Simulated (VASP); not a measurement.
# TaSO in VASP: further runs

One slab, TaSO, is run at these levels: PBE+D3(BJ); tasks: single point.

Program: VASP 6.6.1. These are calculated values, not measurements. Logs are shortened: lines on timing, memory, paths and dates and some standing lists are left out, and cuts for length are marked.

## Step 1: The slab as given

The cell holds a slab with vacuum, 3 atoms: a = 3.180 Å, b = 3.180 Å, c = 32.000 Å, α = 90.00°, β = 90.00°, γ = 120.00°.

The cell was built by a generator and needn't be a form met in nature.

## Step 2: Single point, PBE+D3(BJ)

INCAR reads:

```
PREC = Accurate ; ENCUT = 520
EDIFF = 1E-7 ; ISMEAR = 0
SIGMA = 0.1 ; LREAL = False
LASPH = True ; NELM = 100
ALGO = Fast ; ISIF = 2
LWAVE = False ; LCHARG = False
LDIPOL = True ; IDIPOL = 3
DIPOL = 0.5 0.5 0.500 ; GGA = PE
IVDW = 12 ; NBANDS = 18
```

KPOINTS reads:

```
Automatic mesh
0
Gamma
  15 15 1
```

POSCAR reads:

```
TaSO
1.0
    3.1804411008      0.0000000000      0.0000000000
   -1.5902205504      2.7543427885      0.0000000000
    0.0000000000      0.0000000000     32.0000000000
Ta O S
1 1 1
Direct
    0.0000000000      0.0000000000      0.5060013586
    0.3333333333      0.6666666667      0.5384882757
    0.6666666667      0.3333333333      0.4555103658
```

Potentials or basis: VASP PAW PBE potentials, release 64 (Ta_pv, O, S).

The run is started by

```bash
> cat potpaw_PBE.64/Ta_pv/POTCAR potpaw_PBE.64/O/POTCAR potpaw_PBE.64/S/POTCAR > POTCAR
> mpirun -np 1 vasp_std > vasp.out
```

OUTCAR:

```text
PREC = Accurate
   ENCUT = 520
   EDIFF = 1E-7
   ISMEAR = 0
   LREAL = False
   LASPH = True
   NELM = 100
   ISIF = 2
   GGA = PE
   IVDW = 12
 IVDW          = 12

 ion  position               nearest neighbor table
   1  0.000  0.000  0.506-   2 2.11   2 2.11   2 2.11   3 2.45   3 2.45   3 2.45
   2  0.333  0.667  0.538-   1 2.11   1 2.11   1 2.11
   3  0.667  0.333  0.456-   1 2.45   1 2.45   1 2.45

  LATTYP: Found a hexagonal cell.
 ALAT       =     3.1804411008
 C/A-ratio  =    10.0614974420

  Lattice vectors:

 A1 = (   3.1804411008,   0.0000000000,   0.0000000000)
 A2 = (  -1.5902205504,   2.7543427885,   0.0000000000)
 A3 = (   0.0000000000,   0.0000000000,  32.0000000000)

Analysis of symmetry for initial positions (statically):
=====================================================================
 Subroutine PRICEL returns:
 Original cell was already a primitive cell.

 Routine SETGRP: Setting up the symmetry group for a
 hexagonal supercell.

 Subroutine GETGRP returns: Found  6 space group operations
 (whereof  6 operations were pure point group operations)
 out of a pool of 24 trial point group operations.

The static configuration has the point symmetry C_3v.

Analysis of symmetry for dynamics (positions and initial velocities):
=====================================================================
 Subroutine PRICEL returns:
 Original cell was already a primitive cell.

 Routine SETGRP: Setting up the symmetry group for a
 hexagonal supercell.

 Subroutine GETGRP returns: Found  6 space group operations
 (whereof  6 operations were pure point group operations)
 out of a pool of 24 trial point group operations.

The dynamic configuration has the point symmetry C_3v.

 Subroutine INISYM returns: Found  6 space group operations
 (whereof  6 operations are pure point group operations),
 and found     1 'primitive' translations

----------------------------------------------------------------------------------------

                                     Primitive cell

  volume of cell :     280.3208

  direct lattice vectors                    reciprocal lattice vectors
     3.180441101  0.000000000  0.000000000     0.314421795  0.181531508  0.000000000
    -1.590220550  2.754342788  0.000000000     0.000000000  0.363063016  0.000000000
     0.000000000  0.000000000 32.000000000     0.000000000  0.000000000  0.031250000

  length of vectors
     3.180441101  3.180441101 32.000000000     0.363063016  0.363063016  0.031250000

  position of ions in fractional coordinates (direct lattice)
     0.000000000  0.000000000  0.506001359
     0.333333333  0.666666667  0.538488276
     0.666666667  0.333333333  0.455510366

  ion indices of the primitive-cell ions
   primitive index   ion index
                 1           1
                 2           2
                 3           3

----------------------------------------------------------------------------------------

 KPOINTS: Automatic mesh

Automatic generation of k-mesh.
 Grid dimensions read from file:
 generate k-points for:   15   15    1

 Generating k-lattice:

  Cartesian coordinates                     Fractional coordinates (reciprocal lattice)
     0.020961453  0.012102101  0.000000000     0.066666667  0.000000000  0.000000000
     0.000000000  0.024204201  0.000000000     0.000000000  0.066666667  0.000000000
     0.000000000  0.000000000  0.031250000     0.000000000  0.000000000  1.000000000

  Length of vectors
     0.024204201  0.024204201  0.031250000

  Shift w.r.t. Gamma in fractional coordinates (k-lattice)
     0.000000000  0.000000000  0.000000000

 Subroutine IBZKPT returns following result:
 ===========================================

 Found     27 irreducible k-points:

 Following reciprocal coordinates:
            Coordinates               Weight
  0.000000  0.000000  0.000000      1.000000
  0.066667 -0.000000  0.000000      6.000000
  0.133333 -0.000000  0.000000      6.000000
  0.200000 -0.000000  0.000000      6.000000
  0.266667 -0.000000  0.000000      6.000000
  0.333333  0.000000  0.000000      6.000000
[... 16 lines left out ...]
  0.333333  0.200000  0.000000     12.000000
  0.400000  0.200000  0.000000      6.000000
 [... further k-points ...]
   k-points           NKPTS =     27   k-points in BZ     NKDIM =     27   number of bands    NBANDS=     18
   number of dos      NEDOS =    301   number of ions     NIONS =      3
   total plane-waves  NPLWV = 138240
   dimension x,y,z NGX =    24 NGY =   24 NGZ =  240
   dimension x,y,z NGXF=    48 NGYF=   48 NGZF=  480
   ions per type =               1   1   1
   NGX,Y,Z   is equivalent  to a cutoff of  12.55, 12.55, 12.47 a.u.
   NGXF,Y,Z  is equivalent  to a cutoff of  25.09, 25.09, 24.94 a.u.
 SYSTEM =  unknown system
   PREC   = accura    normal or accurate (medium, high low for compatibility)
   ISTART =      0    job   : 0-new  1-cont  2-samecut
   ICHARG =      2    charge: 1-file 2-atom 10-const
   ISPIN  =      1    spin polarized calculation?
   LNONCOLLINEAR =      F non collinear calculations
   LSORBIT =      F    spin-orbit coupling
   LASPH  =      T    aspherical Exc in radial PAW
   ENCUT  =  520.0 eV  38.22 Ry    6.18 a.u.   5.91  5.91 59.50*2*pi/ulx,y,z
   NELM   =    100;   NELMIN=  2; NELMDL= -5     # of ELM steps
   EDIFF  = 0.1E-06   stopping-criterion for ELM
   LREAL  =      F    real-space projection
   EDIFFG = 0.1E-05   stopping-criterion for IOM
   NSW    =      0    number of steps for IOM
   IBRION =     -1    ionic relax: 0-MD 1-quasi-New 2-CG
   NFREE  =      0    steps in history (QN), initial steepest desc. (CG)
   ISIF   =      2    stress and relaxation
   ISYM   =      2    0-nonsym 1-usesym 2-fastsym
   POTIM  = 0.5000    time-step for ionic-motion
   TEBEG  =    0.0;   TEEND  =   0.0 temperature during run
   PSTRESS=    0.0 pullay stress
   NELECT =      23.0000    total number of electrons
   NUPDOWN=      -1.0000    fix difference up-down
   EMIN   =  10.00;   EMAX   =-10.00  energy-range for DOS
   EFERMI =   0.00;   METHOD = LEGACY
   ISMEAR =     0;   SIGMA  =   0.10  broadening in eV -4-tet -1-fermi 0-gaus
   EFERMI_NEDOS =   21; number of points for ismear=-14 and -15
   IALGO  =     68    algorithm
   IMIX   =      4    mixing-type and parameters
     AMIX     =   0.40;   BMIX     =  1.00
     AMIX_MAG =   1.60;   BMIX_MAG =  1.00
  volume/ion in A,a.u.               =      93.44       630.57
  Fermi-wavevector in a.u.,A,eV,Ry     =   0.711376  1.344305  6.885301  0.506055
  Thomas-Fermi vector in A             =   1.798471
   LORBIT       =      0    0 simple, 1 ext, 2 COOP (PROOUT), +10 PAW based schemes
   GGA     = PE    functional components
   LHFCALC =     F    Hartree Fock is set to
   AEXX    =    0.0000 exact exchange contribution
   IVDW    =    12    specifies the selected vdW correction
   LEPSILON=     F    determine dielectric tensor
   LRPA    =     F    only Hartree local field effects (RPA)
 non-spin polarized calculation
 RMM-DIIS sequential band-by-band and
 Gauss-broadening in eV      SIGMA  =   0.10
  energy-cutoff  :      520.00
  volume of cell :      280.32
 maximum number of plane-waves:      7595
 NGX is ok and might be reduce to    24
   NGX = 11   NGY = 11   NGZ =119

 dipolmoment           0.000000      0.000000     -0.006895 electrons x Angstroem

 number of electron      23.0000002 magnetization

 dipolmoment           0.000000      0.000000      0.014469 electrons x Angstroem

 Free energy of the ion-electron system (eV)
  ---------------------------------------------------
  ext. energy  EPLUGINS =         0.00000000
  ---------------------------------------------------
  free energy    TOTEN  =       -25.71246187 eV

  energy without entropy =      -25.70259225  energy(sigma->0) =      -25.70752706

 E-fermi :  -3.1448     XC(G=0):  -2.1229

 val. band max:       -3.1812302325   @ k =   0.2667   0.1333   0.0000
 cond. band min:      -3.0491180219   @ k =   0.2000   0.1333   0.0000
 fundamental gap:      0.1321122106
 Fermi energy:        -3.1448085313

 k-point     1 :       0.0000    0.0000    0.0000
  band No.  band energies     occupation
      1     -39.0312      2.00000
      2     -38.8625      2.00000
      3     -38.8625      2.00000
      4     -23.0622      2.00000
      5     -17.6622      2.00000
      6     -10.1647      2.00000
[... 10 lines left out ...]
     17       1.4082      0.00000
     18       1.7258      0.00000

 k-point     2 :       0.0667   -0.0000    0.0000
  band No.  band energies     occupation
      1     -39.0269      2.00000
      2     -38.8861      2.00000
      3     -38.8675      2.00000
      4     -23.0348      2.00000
      5     -17.6281      2.00000
      6     -10.1088      2.00000
[... 10 lines left out ...]
     17       1.5402      0.00000
     18       1.9101      0.00000

 k-point     3 :       0.1333   -0.0000    0.0000
  band No.  band energies     occupation
      1     -39.0165      2.00000
      2     -38.9506      2.00000
      3     -38.8816      2.00000
      4     -22.9614      2.00000
      5     -17.5231      2.00000
      6      -9.9825      2.00000
[... 10 lines left out ...]
     17       1.3891      0.00000
     18       1.8543      0.00000

 k-point     4 :       0.2000   -0.0000    0.0000
  band No.  band energies     occupation
      1     -39.0565      2.00000
      2     -38.9885      2.00000
      3     -38.9023      2.00000
      4     -22.8643      2.00000
      5     -17.3427      2.00000
      6      -9.9275      2.00000
[... 375 lines left out ...]
      4     -22.6159      2.00000
      5     -16.4725      2.00000
      6      -9.8738      2.00000
[... 10 lines left out ...]
     17       3.5148      0.00000
     18       4.6244      0.00000

 k-point    23 :       0.3333    0.2000    0.0000
  band No.  band energies     occupation
      1     -39.3182      2.00000
      2     -39.0812      2.00000
      3     -38.9174      2.00000
      4     -22.5848      2.00000
      5     -16.2712      2.00000
      6     -10.0935      2.00000
[... 10 lines left out ...]
     17       3.6135      0.00000
     18       5.0686      0.00000

 k-point    24 :       0.4000    0.2000    0.0000
  band No.  band energies     occupation
      1     -39.3283      2.00000
      2     -39.0929      2.00000
      3     -38.9137      2.00000
      4     -22.5744      2.00000
      5     -16.1941      2.00000
      6     -10.1947      2.00000
[... 10 lines left out ...]
     17       3.4834      0.00000
     18       5.5676      0.00000

 [... further k-points ...]

------------------------ aborting loop because EDIFF is reached ----------------------------------------

 vacuum level on the upper side and lower side of the slab       (xc-potential included)         0.139        -0.155

 Edisp (eV)   -0.63552

 E8    (eV) :    -0.2898

  FORCE on cell =-STRESS in cart. coord.  units (eV):
  Direction    XX          YY          ZZ          XY          YZ          ZX
  --------------------------------------------------------------------------------------
  -------------------------------------------------------------------------------------
  Total       0.08502     0.08502     0.01777    -0.00000     0.00000     0.00000
  in kB       0.48595     0.48595     0.10156    -0.00000     0.00000     0.00000
  external pressure =        0.36 kB  Pullay stress =        0.00 kB

 VOLUME and BASIS-vectors are now :
 -----------------------------------------------------------------------------
  energy-cutoff  :      520.00
  volume of cell :      280.32
      direct lattice vectors                 reciprocal lattice vectors
     3.180441101  0.000000000  0.000000000     0.314421795  0.181531508  0.000000000
    -1.590220550  2.754342788  0.000000000     0.000000000  0.363063016  0.000000000
     0.000000000  0.000000000 32.000000000     0.000000000  0.000000000  0.031250000

 POSITION                                       TOTAL-FORCE (eV/Angst)
 -----------------------------------------------------------------------------------
      0.00000      0.00000     16.19204         0.000000     -0.000000     -0.037864
     -0.00000      1.83623     17.23162         0.000000      0.000000      0.043945
      1.59022      0.91811     14.57633        -0.000000     -0.000000     -0.006081
 -----------------------------------------------------------------------------------
    total drift:                                0.000000     -0.000000     -0.000042

  FREE ENERGIE OF THE ION-ELECTRON SYSTEM (eV)
  ---------------------------------------------------
  free  energy   TOTEN  =       -26.3479867187 eV

  energy  without entropy=      -26.3381170975  energy(sigma->0) =      -26.34305191

 vacuum level on the upper side and lower side of the slab         1.884         1.585
```

It took 2.5 min on 1 thread of Intel Xeon 6975P-C (Granite Rapids), shared host; peak memory 0.46 GiB.

Results:

```yaml
Free_energy: -26.3480 eV
Largest_force: 0.044 eV/Å
Band_gap_on_the_k_mesh: none (metal or under the smearing width)
Dispersion_energy_per_atom: -0.212 eV
```

Forces on the atoms (eV/Å):
```
Ta   0.000  0.000 -0.038
O    0.000  0.000  0.044
S    0.000  0.000 -0.006
```

Levels at points of the mesh, in eV from the Fermi level:
| k point | band 9 | band 10 | band 11 | band 12 | band 13 | band 14 |
| --- | --- | --- | --- | --- | --- | --- |
| (0.00, 0.00, 0.00) | -3.81 | -1.27 | -1.27 | 0.25 | 0.25 | 0.75 |

Caveat: an odd number of electrons without spin polarisation forces a metal; a magnetic or distorted state may lie lower. The run has no spin-orbit coupling, so splittings on Ta are missing.

## Step 3: Single point, PBE+D3(BJ)

This run uses another cell than the first one, of 94.47 Å³/atom, 1.011 times its volume.

INCAR reads:

```
SYSTEM = TaSO
  PREC = Accurate
  ENCUT = 520
  EDIFF = 1E-6
  ISMEAR = 0
  SIGMA = 0.1
  LREAL = .False.
  LASPH = .True.
  NELM = 100
  ALGO = Fast
  ISIF = 2
  LWAVE = .False.
  LCHARG = .True.
  LDIPOL = .True.
  IDIPOL = 3
  DIPOL = 0.5 0.5 0.500
  GGA = PE
  IVDW = 12
  LELF = .True.
  LVHAR = .True.
  LVACPOTAV = .True.
  NBANDS = 18
```

KPOINTS reads:

```
regular mesh
0
Gamma
  15 15 1
  0 0 0
```

POSCAR reads:

```
TaSO
1.0
    3.1978944995      0.0000000000      0.0000000000
   -1.5989472497      2.7694578752      0.0000000000
    0.0000000000      0.0000000000     32.0000000000
Ta O S
1 1 1
Direct
    0.0000000000      0.0000000000      0.5060839566
    0.3333333333      0.6666666667      0.5379461316
    0.6666666667      0.3333333333      0.4559699119
```

Potentials or basis: VASP PAW PBE potentials, release 64 (Ta_pv, O, S).

The run is started by

```bash
> cat potpaw_PBE.64/Ta_pv/POTCAR potpaw_PBE.64/O/POTCAR potpaw_PBE.64/S/POTCAR > POTCAR
> mpirun -np 1 vasp_std > vasp.out
```

It took 1.9 min on 1 thread of Intel Xeon 6975P-C (Granite Rapids), shared host; peak memory 0.47 GiB.

The run converged. Its results:

```yaml
Free_energy: -26.3446 eV
Largest_force: 0.201 eV/Å
Band_gap_on_the_k_mesh: none (metal or under the smearing width)
Dispersion_energy_per_atom: -0.210 eV
Work_function_of_the_upper_face: 4.91 eV
Work_function_of_the_lower_face: 4.73 eV
```

Forces in eV/Å, atoms in the order of the input:
```
Ta   0.000  0.000 -0.090
O    0.000  0.000  0.201
S    0.000  0.000 -0.111
```

Levels at points of the mesh, in eV from the Fermi level:
```
           k point  band 7  band 8  band 9  band 10  band 11  band 12  band 13  band 14  band 15  band 16
(0.00, 0.00, 0.00)   -6.22   -6.22   -3.81    -1.36    -1.36     0.19     0.19     0.79     3.16     4.48
```

Caveat: an odd number of electrons without spin polarisation forces a metal; a magnetic or distorted state may lie lower. The run has no spin-orbit coupling, so splittings on Ta are missing.

## Step 4: Single point, PBE+D3(BJ)

This run uses another cell than the first one, of 109.86 Å³/atom, 1.176 times its volume.

INCAR reads:

```
ALGO = Fast
DIPOL = 0.5 0.5 0.500
EDIFF = 1E-6
ENCUT = 520
GGA = PE
IDIPOL = 3
ISIF = 2
ISMEAR = 0
IVDW = 12
LASPH = True
LCHARG = False
LDIPOL = True
LREAL = False
LWAVE = False
NBANDS = 18
NELM = 100
PREC = Accurate
SIGMA = 0.1
```

KPOINTS reads:

```
k-points
0
Gamma
  6 6 1
```

POSCAR reads:

```
TaSO
1.0
    3.4485792000      0.0000000000      0.0000000000
   -1.7242896000      2.9865571942      0.0000000000
    0.0000000000      0.0000000000     32.0000000000
Ta O S
1 1 1
Direct
    0.0000000000      0.0000000000      0.5000000000
    0.3333333333      0.6666666667      0.5457023530
    0.6666666667      0.3333333333      0.4542976470
```

The run is started by

```bash
> cat potpaw_PBE.64/Ta_pv/POTCAR potpaw_PBE.64/O/POTCAR potpaw_PBE.64/S/POTCAR > POTCAR
> mpirun -np 1 vasp_std > vasp.out
```

Wall time 65 s (1 thread of Intel Xeon 6975P-C (Granite Rapids), shared host); peak memory 0.47 GiB.

Results (log left out):

```
Free energy                : -24.3274 eV
Largest force              : 4.779 eV/Å
Band gap on the k mesh     : none (metal or under the smearing width)
Dispersion energy per atom : -0.176 eV
```

Forces on the atoms (eV/Å):
```
Ta   0.000  0.000  4.634
O    0.000  0.000 -4.779
S    0.000  0.000  0.144
```

Levels at points of the mesh, in eV from the Fermi level:
```csv
k point,band 9,band 10,band 11,band 12,band 13,band 14
"(0.00, 0.00, 0.00)",-2.23,-1.60,-1.60,0.11,0.11,0.60
"(0.50, 0.00, 0.00)",-3.35,-2.56,-2.22,-0.78,1.94,2.21
```

Caveat: an odd number of electrons without spin polarisation forces a metal; a magnetic or distorted state may lie lower.

## Step 5: The runs side by side

| cell | k mesh | further INCAR settings | gap on the mesh (eV) | largest force (eV/Å) |
| --- | --- | --- | --- | --- |
| P3m1, 93.44 Å³/atom | 15 × 15 × 1 | ALGO = Fast; EDIFF = 1e-07; NBANDS = 18 | none | 0.04 |
| P3m1, 94.47 Å³/atom | 15 × 15 × 1 | ALGO = Fast; EDIFF = 1e-06; NBANDS = 18 | none | 0.20 |
| P3m1, 109.86 Å³/atom | 6 × 6 × 1 | ALGO = Fast; EDIFF = 1e-06; NBANDS = 18 | none | 4.78 |

Alike in all rows: task single point; level PBE+D3(BJ); potentials or basis VASP PAW PBE potentials, release 64 (Ta_pv, O, S); no spin polarisation; cutoff (eV) 520; smearing gaussian 0.1 eV.

Every run on the cell as given and a fine mesh finds a metal.

Caveats: an odd number of electrons without spin polarisation forces a metal; a magnetic or distorted state may lie lower.

Absolute energies hang on the potentials; compare differences alone.
